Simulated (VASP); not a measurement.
Input:

```yaml
crystal:
  lattice:
    - [0.00000, 2.73061, 2.73061]
    - [2.73061, 0.00000, 2.73061]
    - [2.73061, 2.73061, 0.00000]
  atoms:
    - { symbol: Ce, position: [0.00000, 0.00000, 0.00000] }
    - { symbol: O, position: [0.25458, 0.25458, 0.24542] }
    - { symbol: O, position: [0.75000, 0.75000, 0.75000] }
```

Calculation: PBE GGA, VASP's PBE PAW potentials (set 64) (plane waves; VASP 6.6.1). Run with 600 eV cut-off, 6×6×6 Γ-centred mesh, Gaussian smearing of 0.050 eV, potentials Ce O.

**Question.** Give the force on each atom (eV/Å).

**Answer.** 
| atom | Fx | Fy | Fz |
|---|---|---|---|
| Ce1 | 0.000 | 0.000 | 0.080 |
| O2 | 0.000 | 0.000 | -0.168 |
| O3 | 0.000 | 0.000 | 0.089 |

**Question.** Give the stress tensor in GPa (positive for a compressed cell).

**Answer.** 
```
 0.19  -0.10   0.00
-0.10   0.19   0.00
 0.00   0.00   0.21
```
The pressure is its mean diagonal, 0.19 GPa.

The compound is CeO2 in the fluorite structure. This cell was strained or had an atom moved on purpose. The run is not spin-polarised, so no magnetic state was tried.
